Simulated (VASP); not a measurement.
These are PBE GGA, VASP's PBE PAW potentials (set 64) (plane waves; VASP 6.6.1) values and carry that method's errors.

The input files of a VASP run:

INCAR:
```
SYSTEM = Mg3Sb2
PREC = Accurate; ENCUT = 400; LREAL = F
LASPH = T
EDIFF = 1E-6; NELM = 100; ALGO = Normal
LMAXMIX = 4
ISMEAR = 0; SIGMA = 0.05
GGA = PE
IBRION = 2; NSW = 60; ISIF = 3
EDIFFG = -0.02
LWAVE = F; LCHARG = F
```

File POSCAR:
```
Mg3Sb2
1
    2.3066906363    -3.9953055438    -0.0000000000
    2.3066906363     3.9953055438     0.0000000000
   -0.0000000000     0.0000000000     7.2536858899
Mg Sb
3 2
Direct
  0.0000000000   1.0000000000   1.0000000000
  0.3333330000   0.6666670000   0.6336517822
  0.6666670000   0.3333330000   0.3663482178
  0.3333330000   0.6666670000   0.2267089546
  0.6666670000   0.3333330000   0.7732910454
```

**KPOINTS**
```
kpoints
0
G
  5 5 3
```

POTCAR, in this order: Mg Sb (PBE.64 set). Program: vasp_std.

What VASP printed:

OUTCAR:
```
 ion  position               nearest neighbor table
   1  0.000  0.000  0.000-   4 3.13   5 3.13   5 3.13   4 3.13   5 3.13   4 3.13
   2  0.333  0.667  0.634-   5 2.85   5 2.85   5 2.85   4 2.95   3 3.29   3 3.29   3 3.29
   3  0.667  0.333  0.366-   4 2.85   4 2.85   4 2.85   5 2.95   2 3.29   2 3.29   2 3.29
   4  0.333  0.667  0.227-   3 2.85   3 2.85   3 2.85   2 2.95   1 3.13   1 3.13   1 3.13
   5  0.667  0.333  0.773-   2 2.85   2 2.85   2 2.85   3 2.95   1 3.13   1 3.13   1 3.13
  LATTYP: Found a hexagonal cell.
 ALAT       =     4.6133814150
 C/A-ratio  =     1.5723143693
 Subroutine PRICEL returns:
 Original cell was already a primitive cell.
 Subroutine GETGRP returns: Found 12 space group operations
The static configuration has the point symmetry D_3d.
The dynamic configuration has the point symmetry D_3d.
 Subroutine INISYM returns: Found 12 space group operations
 Subroutine IBZKPT returns following result:
 Found     12 irreducible k-points:

 Following reciprocal coordinates:
            Coordinates               Weight
  0.000000  0.000000  0.000000      1.000000
  0.200000  0.000000  0.000000      6.000000
  0.400000  0.000000  0.000000      6.000000
  0.200000  0.200000  0.000000      6.000000
  0.400000  0.200000  0.000000      6.000000
  0.000000  0.000000  0.333333      2.000000
  0.200000  0.000000  0.333333      6.000000
  0.000000  0.200000  0.333333      6.000000
  0.400000  0.000000  0.333333      6.000000
  0.000000  0.400000  0.333333      6.000000
  0.200000  0.200000  0.333333     12.000000
  0.400000  0.200000  0.333333     12.000000
   k-points           NKPTS =     12   k-points in BZ     NKDIM =     12   number of bands    NBANDS=     12
   number of dos      NEDOS =    301   number of ions     NIONS =      5
   total plane-waves  NPLWV =  43200
   dimension x,y,z NGX =    30 NGY =   30 NGZ =   48
   dimension x,y,z NGXF=    60 NGYF=   60 NGZF=   96
   ions per type =               3   2
   PREC   = accura    normal or accurate (medium, high low for compatibility)
   ISTART =      0    job   : 0-new  1-cont  2-samecut
...
```

### OSZICAR
```
       N       E                     dE             d eps       ncg     rms          rms(c)
DAV:   1     0.415322218118E+02    0.41532E+02   -0.45107E+03   288   0.815E+02
DAV:   2    -0.115883945211E+02   -0.53121E+02   -0.48618E+02   380   0.127E+02
DAV:   3    -0.151502551174E+02   -0.35619E+01   -0.33816E+01   384   0.342E+01
DAV:   4    -0.152082318538E+02   -0.57977E-01   -0.57863E-01   360   0.496E+00
DAV:   5    -0.152092139983E+02   -0.98214E-03   -0.98209E-03   352   0.767E-01    0.439E+00
DAV:   6    -0.146975241382E+02    0.51169E+00   -0.71923E-01   324   0.389E+00    0.270E+00
DAV:   7    -0.145922208951E+02    0.10530E+00   -0.49964E-01   348   0.336E+00    0.104E+00
DAV:   8    -0.145913043284E+02    0.91657E-03   -0.30986E-02   316   0.102E+00    0.761E-02
DAV:   9    -0.145910347336E+02    0.26959E-03   -0.16856E-03   368   0.256E-01    0.358E-02
DAV:  10    -0.145910813997E+02   -0.46666E-04   -0.12285E-04   324   0.721E-02    0.315E-02
DAV:  11    -0.145911050885E+02   -0.23689E-04   -0.26996E-05   328   0.343E-02    0.609E-03
DAV:  12    -0.145911078869E+02   -0.27984E-05   -0.43683E-06   340   0.131E-02    0.215E-03
DAV:  13    -0.145911084938E+02   -0.60689E-06   -0.10441E-06   232   0.588E-03
   1 F= -.14591108E+02 E0= -.14590441E+02  d E =-.145911E+02
       N       E                     dE             d eps       ncg     rms          rms(c)
DAV:   1    -0.145918111556E+02   -0.70327E-03   -0.89413E-03   328   0.536E-01    0.632E-02
DAV:   2    -0.145915801648E+02    0.23099E-03   -0.54173E-04   316   0.139E-01    0.375E-02
DAV:   3    -0.145915254521E+02    0.54713E-04   -0.20098E-04   348   0.653E-02    0.896E-03
DAV:   4    -0.145915245630E+02    0.88913E-06   -0.55963E-06   328   0.167E-02
   2 F= -.14591525E+02 E0= -.14590887E+02  d E =-.416069E-03
       N       E                     dE             d eps       ncg     rms          rms(c)
DAV:   1    -0.145916793489E+02   -0.15390E-03   -0.37143E-03   328   0.346E-01    0.402E-02
DAV:   2    -0.145915852313E+02    0.94118E-04   -0.22202E-04   320   0.890E-02    0.236E-02
DAV:   3    -0.145915633046E+02    0.21927E-04   -0.82133E-05   344   0.418E-02    0.583E-03
DAV:   4    -0.145915632604E+02    0.44152E-07   -0.22207E-06   300   0.107E-02
   3 F= -.14591563E+02 E0= -.14590946E+02  d E =-.454767E-03
       N       E                     dE             d eps       ncg     rms          rms(c)
DAV:   1    -0.145915801326E+02   -0.16828E-04   -0.23992E-04   332   0.872E-02    0.107E-02
DAV:   2    -0.145915736912E+02    0.64414E-05   -0.15000E-05   328   0.231E-02    0.659E-03
DAV:   3    -0.145915715272E+02    0.21640E-05   -0.55583E-06   340   0.109E-02    0.145E-03
DAV:   4    -0.145915711947E+02    0.33245E-06   -0.14600E-07   168   0.280E-03
   4 F= -.14591571E+02 E0= -.14590949E+02  d E =-.462701E-03
       N       E                     dE             d eps       ncg     rms          rms(c)
DAV:   1    -0.145917322170E+02   -0.16069E-03   -0.39453E-03   328   0.413E-01    0.147E-02
DAV:   2    -0.145917360975E+02   -0.38805E-05   -0.21944E-04   320   0.905E-02    0.956E-03
DAV:   3    -0.145917311780E+02    0.49195E-05   -0.14443E-05   344   0.231E-02    0.362E-03
DAV:   4    -0.145917306093E+02    0.56874E-06   -0.19151E-06   252   0.879E-03
   5 F= -.14591731E+02 E0= -.14591110E+02  d E =-.159415E-03
```

OUTCAR:
```
------------------------ aborting loop because EDIFF is reached ----------------------------------------
  FORCE on cell =-STRESS in cart. coord.  units (eV):
  Direction    XX          YY          ZZ          XY          YZ          ZX
  --------------------------------------------------------------------------------------
  Total        0.0320878      0.0320878      0.0128705     -0.0000000     -0.0000000      0.0000000
  in kB        0.3861915      0.3861915      0.1549027     -0.0000000     -0.0000000      0.0000000
  external PRESSURE =       0.3090952 kB  Pullay stress =       0.0000000 kB
  volume of cell :      133.12
      direct lattice vectors                 reciprocal lattice vectors
     2.301643327 -3.986563346  0.000000000     0.217236091 -0.125421311 -0.000000000
     2.301643327  3.986563346  0.000000000     0.217236091  0.125421311  0.000000000
     0.000000000 -0.000000000  7.254057599    -0.000000000  0.000000000  0.137853882
 POSITION                                       TOTAL-FORCE (eV/Angst)
 -----------------------------------------------------------------------------------
      0.00000     -0.00000      0.00000        -0.000000      0.000000      0.000000
      2.30164      1.32886      4.59517         0.000000      0.000000     -0.014499
      2.30164     -1.32886      2.65889        -0.000000     -0.000000      0.014499
      2.30164      1.32886      1.63889         0.000000     -0.000000     -0.016262
      2.30164     -1.32886      5.61517        -0.000000      0.000000      0.016262
 -----------------------------------------------------------------------------------
    total drift:                               -0.000000     -0.000000      0.000000
  FREE ENERGIE OF THE ION-ELECTRON SYSTEM (eV)
  ---------------------------------------------------
  free  energy   TOTEN  =       -14.5917306093 eV

  energy  without entropy=      -14.5904884538  energy(sigma->0) =      -14.59110953

 reached required accuracy - stopping structural energy minimisation
```
(Selected blocks of OUTCAR.)

**CONTCAR**
```
Mg3Sb2
   1.00000000000000
     2.3016433268272261   -3.9865633462718257    0.0000000000000000
     2.3016433268272261    3.9865633462718257    0.0000000000000000
     0.0000000000000000   -0.0000000000000000    7.2540575994887071
  Mg              Sb
     3     2
Direct
     0.0000000000000000    0.0000000000000000    0.0000000000000000
     0.3333330000000032    0.6666669999999968    0.6334616593565444
     0.6666669999999968    0.3333330000000032    0.3665383406434555
     0.3333330000000032    0.6666669999999968    0.2259273801247918
     0.6666669999999968    0.3333330000000032    0.7740726198752080
```

The compound is Mg3Sb2 in the a-la2o3 structure. This run relaxes it. Symmetry was kept, so distortions that lower it aren't found. The start is the result of an earlier pass.
